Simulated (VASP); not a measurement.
# A slab model of a single sheet of NiS2

How does a single sheet of NiS2 behave as a surface?

Program: VASP 6.6.1. Level of theory: PBEsol, spin-polarised from a ferromagnetic start (one magnetic atom a cell); plane waves and PAW (S, Ni). Results are calculated unless marked as measured.

### Step 1. The starting structure

The cell holds 3 atoms: 2 S and 1 Ni. Its edges and angles: a = 3.516 Å, b = 3.516 Å, c = 17.143 Å, α = 90.0°, β = 90.0°, γ = 120.0°. It derives from NiS2. 1 sheet cut from a layered arrangement of the crystal. Vacuum lies along c.

### Step 2. Surface relaxation

All atoms relax at the fixed cell.

INCAR reads:

```
SYSTEM = NiS2
PREC = Normal
ENCUT = 300
EDIFF = 1E-05
NELM = 120
ISMEAR = 0
SIGMA = 0.05
LREAL = .FALSE.
ALGO = Fast
GGA = PS
NBANDS = 18
ISPIN = 2
MAGMOM = 0 0 1
LMAXMIX = 4
LORBIT = 11
LWAVE = .FALSE.
LCHARG = .FALSE.
KPAR = 2
IBRION = 2
NSW = 40
ISIF = 2
EDIFFG = -0.03
POTIM = 0.4
MAXMIX = 40
IDIPOL = 3
LDIPOL = .TRUE.
DIPOL = 0.5 0.5 0.5
```

POSCAR reads:

```
NiS2
1.0
    3.5162581060      0.0000000000      0.0000000000
   -1.7581290530      3.0451688460      0.0000000000
    0.0000000000      0.0000000000     17.1434411046
S Ni
2 1
Direct
    0.6666666670      0.3333333330      0.5625149030
    0.6666666670      0.3333333330      0.4374850970
    0.3333333330      0.6666666670      0.5000000000
```

KPOINTS reads:

```
Automatic mesh
0
Gamma
9 9 1
0 0 0
```

The projector-augmented-wave data sets are S and Ni (PBE family, release 64).

On the command line:

```bash
> mpirun -np 2 vasp_std
```

Output:

```text
[banner, memory and clock lines left out]
running    2 mpi-ranks, on    1 nodes
 distrk:  each k-point on    1 cores,    2 groups
 distr:  one band on    1 cores,    1 groups

 POSCAR found type information on POSCAR S Ni
 POSCAR found :  2 types and       3 ions
|                                                                             |
|               ----> ADVICE to this user running VASP <----                  |
|                                                                             |
|     You enforced a specific xc type in the INCAR file but a different       |
|     [... a line on the potential file left out ...]
|     I HOPE YOU KNOW WHAT YOU ARE DOING!                                     |
|                                                                             |

 LDA part: xc-table for (Slater+PW92), standard interpolation
 POSCAR, INCAR and KPOINTS ok, starting setup
 FFT: planning ... GRIDC
 FFT: planning ... GRID_SOFT
 FFT: planning ... GRID
 WAVECAR not read
 entering main loop
       N       E                     dE             d eps       ncg     rms          rms(c)
DAV:   1     0.120480555459E+03    0.12048E+03   -0.62509E+03   864   0.614E+02
DAV:   2    -0.178564247655E+01   -0.12227E+03   -0.11840E+03  1068   0.192E+02
DAV:   3    -0.160914182469E+02   -0.14306E+02   -0.14034E+02  1028   0.688E+01
DAV:   4    -0.164834463499E+02   -0.39203E+00   -0.39135E+00  1182   0.133E+01
DAV:   5    -0.164931082983E+02   -0.96619E-02   -0.96600E-02  1218   0.191E+00    0.186E+01
RMM:   6    -0.217561521987E+02   -0.52630E+01   -0.34567E+01   879   0.593E+01    0.283E+01
RMM:   7    -0.161476435907E+02    0.56085E+01   -0.72046E+00   864   0.287E+01    0.116E+01
RMM:   8    -0.153619525253E+02    0.78569E+00   -0.49451E+00   864   0.183E+01    0.858E+00
RMM:   9    -0.146331191704E+02    0.72883E+00   -0.10081E+00   864   0.114E+01    0.157E+00
RMM:  10    -0.147009037686E+02   -0.67785E-01   -0.79639E-02   879   0.178E+00    0.918E-01
RMM:  11    -0.148090439549E+02   -0.10814E+00   -0.23585E-02   900   0.945E-01    0.611E-01
RMM:  12    -0.150026818424E+02   -0.19364E+00   -0.55331E-02   865   0.115E+00    0.354E-01
RMM:  13    -0.150794136003E+02   -0.76732E-01   -0.20989E-02   874   0.644E-01    0.210E-01
RMM:  14    -0.151376484788E+02   -0.58235E-01   -0.11441E-02   871   0.408E-01    0.156E-01
RMM:  15    -0.151720295521E+02   -0.34381E-01   -0.78096E-03   879   0.325E-01    0.115E-01
RMM:  16    -0.151804021779E+02   -0.83726E-02   -0.29697E-03   868   0.202E-01    0.795E-02
RMM:  17    -0.151811365972E+02   -0.73442E-03   -0.52096E-04   880   0.103E-01    0.298E-02
RMM:  18    -0.151818086806E+02   -0.67208E-03   -0.21795E-04   830   0.679E-02    0.208E-02
RMM:  19    -0.151820975959E+02   -0.28892E-03   -0.98883E-05   725   0.379E-02    0.115E-02
RMM:  20    -0.151822387931E+02   -0.14120E-03   -0.27291E-05   643   0.224E-02    0.777E-03
RMM:  21    -0.151823116224E+02   -0.72829E-04   -0.73549E-06   592   0.148E-02    0.515E-03
RMM:  22    -0.151823894333E+02   -0.77811E-04   -0.54187E-06   571   0.104E-02    0.504E-03
RMM:  23    -0.151824504571E+02   -0.61024E-04   -0.53087E-06   494   0.774E-03    0.338E-03
RMM:  24    -0.151824712558E+02   -0.20799E-04   -0.17133E-06   521   0.684E-03    0.985E-04
RMM:  25    -0.151824841816E+02   -0.12926E-04   -0.74995E-07   408   0.459E-03    0.140E-03
RMM:  26    -0.151824909116E+02   -0.67300E-05   -0.27622E-07   344   0.369E-03
   1 F= -.15182491E+02 E0= -.15181612E+02  d E =-.151825E+02  mag=    -0.0001
 curvature:   0.00 expect dE= 0.000E+00 dE for cont linesearch  0.000E+00
 trial: gam= 0.00000 g(F)=  0.279E-01 g(S)=  0.000E+00 ort = 0.000E+00 (trialstep = 0.100E+01)
 search vector abs. value=  0.279E-01
 bond charge predicted
       N       E                     dE             d eps       ncg     rms          rms(c)
DAV:   1    -0.151926660736E+02   -0.10182E-01   -0.12030E+00   918   0.541E+00    0.178E+00
RMM:   2    -0.151772234806E+02    0.15443E-01   -0.76120E-02   870   0.210E+00    0.733E-01
RMM:   3    -0.151944454497E+02   -0.17222E-01   -0.14322E-02   866   0.947E-01    0.522E-01
RMM:   4    -0.151978075744E+02   -0.33621E-02   -0.55543E-03   867   0.662E-01    0.227E-01
RMM:   5    -0.151986678643E+02   -0.86029E-03   -0.20827E-03   878   0.306E-01    0.144E-01
RMM:   6    -0.151986295352E+02    0.38329E-04   -0.78003E-04   882   0.166E-01    0.135E-01
RMM:   7    -0.151989372839E+02   -0.30775E-03   -0.19408E-04   864   0.127E-01    0.708E-02
RMM:   8    -0.151991334697E+02   -0.19619E-03   -0.78306E-05   836   0.550E-02    0.259E-02
RMM:   9    -0.151992829144E+02   -0.14944E-03   -0.26536E-05   678   0.293E-02    0.114E-02
RMM:  10    -0.151993335186E+02   -0.50604E-04   -0.47526E-06   582   0.138E-02    0.409E-03
RMM:  11    -0.151993644055E+02   -0.30887E-04   -0.15019E-06   551   0.876E-03    0.190E-03
RMM:  12    -0.151993756032E+02   -0.11198E-04   -0.51657E-07   477   0.601E-03    0.187E-03
RMM:  13    -0.151993954867E+02   -0.19884E-04   -0.32223E-07   397   0.442E-03    0.132E-03
RMM:  14    -0.151994038978E+02   -0.84110E-05   -0.22877E-07   340   0.383E-03
   2 F= -.15199404E+02 E0= -.15198759E+02  d E =-.169130E-01  mag=     0.0001
 trial-energy change:   -0.016913  1 .order   -0.016382   -0.027945   -0.004819
 step:   1.1793(harm=  1.2084)  dis= 0.02738  next Energy=   -15.199839 (dE=-0.173E-01)
 bond charge predicted
       N       E                     dE             d eps       ncg     rms          rms(c)
DAV:   1    -0.151996315022E+02   -0.23602E-03   -0.39159E-02   960   0.980E-01    0.323E-01
RMM:   2    -0.151997707803E+02   -0.13928E-03   -0.19536E-03   864   0.372E-01    0.832E-02
RMM:   3    -0.151998229170E+02   -0.52137E-04   -0.43245E-04   894   0.151E-01    0.289E-02
RMM:   4    -0.151998308094E+02   -0.78923E-05   -0.10327E-04   828   0.698E-02    0.354E-02
RMM:   5    -0.151998356999E+02   -0.48905E-05   -0.10780E-05   583   0.243E-02
   3 F= -.15199836E+02 E0= -.15199232E+02  d E =-.173448E-01  mag=     0.0002
 curvature:  -0.59 expect dE=-0.425E-09 dE for cont linesearch -0.425E-09
 trial: gam=-0.00016 g(F)=  0.717E-09 g(S)=  0.000E+00 ort = 0.448E-05 (trialstep = 0.104E+01)
 search vector abs. value=  0.100E-09
 reached required accuracy - stopping structural energy minimisation
```

It took 19 s on 2 MPI ranks of AMD EPYC 9R45, shared host; peak memory 0.32 GiB.

The logs omit lines about the potential files and the build; timing stands in the text.

OUTCAR, selected parts (step 2):

```text
ion  position               nearest neighbor table
   1  0.667  0.333  0.563-   2 2.14   3 2.30   3 2.30   3 2.30
   2  0.667  0.333  0.437-   1 2.14   3 2.30   3 2.30   3 2.30
   3  0.333  0.667  0.500-   1 2.30   2 2.30   1 2.30   2 2.30   1 2.30   2 2.30

  LATTYP: Found a hexagonal cell.
 ALAT       =     3.5162581060
 C/A-ratio  =     4.8754785877

 Subroutine GETGRP returns: Found 12 space group operations
 (whereof 12 operations were pure point group operations)

The static configuration has the point symmetry D_3h.

 Found     12 irreducible k-points:

   k-points           NKPTS =     12   k-points in BZ     NKDIM =     12   number of bands    NBANDS=     18

   dimension x,y,z NGX =    16 NGY =   16 NGZ =   80
   dimension x,y,z NGXF=    32 NGYF=   32 NGZF=  160

   ENCUT  =  300.0 eV  22.05 Ry    4.70 a.u.   4.97  4.97 24.21*2*pi/ulx,y,z

   NELECT =      22.0000    total number of electrons

 k-points in reciprocal lattice and weights: Automatic mesh
   0.00000000  0.00000000  0.00000000       0.012
   0.11111111  0.00000000  0.00000000       0.074
   0.22222222  0.00000000  0.00000000       0.074
   0.33333333 -0.00000000  0.00000000       0.074
   0.44444444  0.00000000  0.00000000       0.074
   0.11111111  0.11111111  0.00000000       0.074
   0.22222222  0.11111111  0.00000000       0.148
   0.33333333  0.11111111  0.00000000       0.148
   0.44444444  0.11111111  0.00000000       0.074
   0.22222222  0.22222222  0.00000000       0.074
   0.33333333  0.22222222  0.00000000       0.148
   0.33333333  0.33333333  0.00000000       0.025

 dipolmoment           0.000000      0.000000      0.000000 electrons x Angstroem

 average (electrostatic) potential at core
       1 -94.2758       2 -94.2758       3 -92.5315

 E-fermi :  -0.8017

 spin component 1
 k-point     1 :       0.0000    0.0000    0.0000
  band No.  band energies     occupation
    ...
      6      -4.3270      1.00000
      7      -4.3270      1.00000
      8      -2.6100      1.00000
      9      -0.8335      0.81547
     10      -0.8335      0.81537
     11      -0.6601      0.00003
     12      -0.6601      0.00003
     13      -0.5092      0.00000
     14       1.1168      0.00000
     15       2.5068      0.00000
    ...

 k-point     2 :       0.1111    0.0000    0.0000
  band No.  band energies     occupation
    ...
      7      -4.4201      1.00000
      8      -2.6842      1.00000
      9      -1.3312      1.00000
     10      -1.1335      1.00000
     11      -1.0838      1.00000
     12      -0.5901      0.00000
     13      -0.2961      0.00000
     14       1.8298      0.00000
     15       2.6903      0.00000
     16       3.3401      0.00000
    ...

 k-point     3 :       0.2222    0.0000    0.0000
  band No.  band energies     occupation
    ...
      7      -4.6412      1.00000
      8      -2.9279      1.00000
      9      -2.0030      1.00000
     10      -1.9083      1.00000
     11      -1.6239      1.00000
     12      -0.4355      0.00000
     13       0.1473      0.00000
     14       2.6776      0.00000
     15       3.1844      0.00000
     16       3.9010      0.00000
    ...

 k-point     4 :       0.3333   -0.0000    0.0000
  band No.  band energies     occupation
    ...
      7      -4.8644      1.00000
      8      -3.2230      1.00000
      9      -2.5049      1.00000
     10      -2.4489      1.00000
     11      -2.1430      1.00000
     12      -0.2895      0.00000
     13       0.7132      0.00000
     14       2.7473      0.00000
     15       3.7914      0.00000
     16       4.7406      0.00000
    ...

 k-point     5 :       0.4444    0.0000    0.0000
  band No.  band energies     occupation
    ...
      7      -4.9983      1.00000
      8      -3.3173      1.00000
      9      -2.8768      1.00000
     10      -2.6735      1.00000
     11      -2.4515      1.00000
     12      -0.2076      0.00000
     13       1.1501      0.00000
     14       2.6609      0.00000
     15       3.9536      0.00000
     16       5.3899      0.00000
    ...

 k-point     6 :       0.1111    0.1111    0.0000
  band No.  band energies     occupation
    ...
      7      -4.5167      1.00000
      8      -2.8456      1.00000
      9      -1.8254      1.00000
     10      -1.6884      1.00000
     11      -1.5309      1.00000
     12      -0.5548      0.00000
     13       0.0419      0.00000
     14       2.7382      0.00000
     15       3.0602      0.00000
     16       3.7223      0.00000
    ...

  Total       -0.8953997     -0.8953997     -0.1310586      0.0000000     -0.0000000      0.0000000
  in kB       -7.8151512     -7.8151512     -1.1438945      0.0000000     -0.0000000      0.0000000
  external PRESSURE =      -5.5913990 kB  Pullay stress =       0.0000000 kB

  energy-cutoff  :      300.00
  volume of cell :      183.57
      direct lattice vectors                 reciprocal lattice vectors
     3.516258106  0.000000000  0.000000000     0.284393230  0.164194508  0.000000000
    -1.758129053  3.045168846  0.000000000     0.000000000  0.328389016  0.000000000
     0.000000000  0.000000000 17.143441105     0.000000000  0.000000000  0.058331346

 POSITION                                       TOTAL-FORCE (eV/Angst)
 -----------------------------------------------------------------------------------
      1.75813      1.01506      9.61606        -0.000000     -0.000000     -0.000096
      1.75813      1.01506      7.52738         0.000000     -0.000000      0.000096
     -0.00000      2.03011      8.57172        -0.000000      0.000000      0.000000
 -----------------------------------------------------------------------------------
    total drift:                                0.000016     -0.000009      0.000000

  FREE ENERGIE OF THE ION-ELECTRON SYSTEM (eV)
  ---------------------------------------------------
  free  energy   TOTEN  =       -15.1998356999 eV

  energy  without entropy=      -15.1986284993  energy(sigma->0) =      -15.19923210

 reached required accuracy - stopping structural energy minimisation

 vacuum level on the upper side and lower side of the slab         2.741         2.741

 total charge
# of ion       s       p       d       tot
------------------------------------------
    1        1.358   2.251   0.000   3.609
    2        1.358   2.251   0.000   3.609
    3        0.420   0.569   8.468   9.458
--------------------------------------------------
tot          3.137   5.072   8.468  16.677

 magnetization (x)
# of ion       s       p       d       tot
------------------------------------------
    1       -0.000   0.000   0.000   0.000
    2       -0.000   0.000   0.000   0.000
    3        0.000   0.000  -0.000  -0.000
--------------------------------------------------
tot         -0.000   0.000  -0.000  -0.000

[... 6 further parts left out ...]
```

CONTCAR:

```
NiS2
   1.00000000000000
     3.5162581060000000    0.0000000000000000    0.0000000000000000
    -1.7581290530000000    3.0451688460000002    0.0000000000000000
     0.0000000000000000    0.0000000000000000   17.1434411046000008
  S               Ni
     2     1
Direct
     0.6666666670000012    0.3333333329999988    0.5609175193165220
     0.6666666670000012    0.3333333329999988    0.4390824806834780
     0.3333333329999988    0.6666666670000012    0.5000000000000000
```

The moments of the start collapse, so the state is non-magnetic; other starts or orders were not tried. LASPH is off, so gradient terms of the non-spherical density inside the spheres are left out; for open d or f shells this can shift gaps and moments. The PAW data sets were made with PBE, which is usual practice but a small mismatch for other functionals. The run keeps the 12 symmetry operations of its start, so it cannot find a distortion of lower symmetry.

Relaxation path:

| step | energy less that of the first step (eV) | largest force (eV/Å) |
| --- | --- | --- |
| 1 | 0.0000 | 0.6017 |
| 2 | -0.0169 | 0.1038 |
| 3 | -0.0173 | 0.0001 |

The atoms that moved most (Å):

| atom | dx | dy | dz | length |
| --- | --- | --- | --- | --- |
| S1 | 0.000 | 0.000 | -0.027 | 0.027 |
| S2 | 0.000 | 0.000 | 0.027 | 0.027 |

The relaxed structure:

```
S Ni
1.0
     3.51626    0.00000    0.00000
    -1.75813    3.04517    0.00000
     0.00000    0.00000   17.14344
S Ni
2 1
Direct
  0.66667 0.33333 0.56092
  0.66667 0.33333 0.43908
  0.33333 0.66667 0.50000
```

Numbers from this step:

- electronic cycles: 45
- electrons: 22
- free energy (TOTEN): -15.20 eV
- energy at zero smearing: -15.20 eV
- Fermi energy: -0.8017 eV
- labelled metallic, from the levels on this mesh: yes
- dipole moment: 0, 0, 0 e·Å

The spin moment in the PAW sphere vanishes on all atoms.

The run ended after 3 ionic steps, 0.017 eV below its first step, once the forces on the free atoms met EDIFFG = -0.03.

Only the dipole across the slab is computed (IDIPOL = 3); zeros along the plane are no results.

(Part 1 of 3 ends here.)

[Lines on the potential files, build, host, timing and source positions are cut from VASP's logs without a mark.]

[Logs are printed without paths, hosts, clocks, repeated set-up lines and the standing remarks that a program may print on its own settings, such as how far it seeks lower states.]

[Hosts, paths, dates, database ids (printed as entryN), source tags and the programs' standing remarks are cut or masked in the printed files.]

[In band tables of VASP the shares of atoms and orbitals are scaled to a sum of 1 inside the atoms' spheres.]

[Runs that stopped without an error message from VASP are left out.]
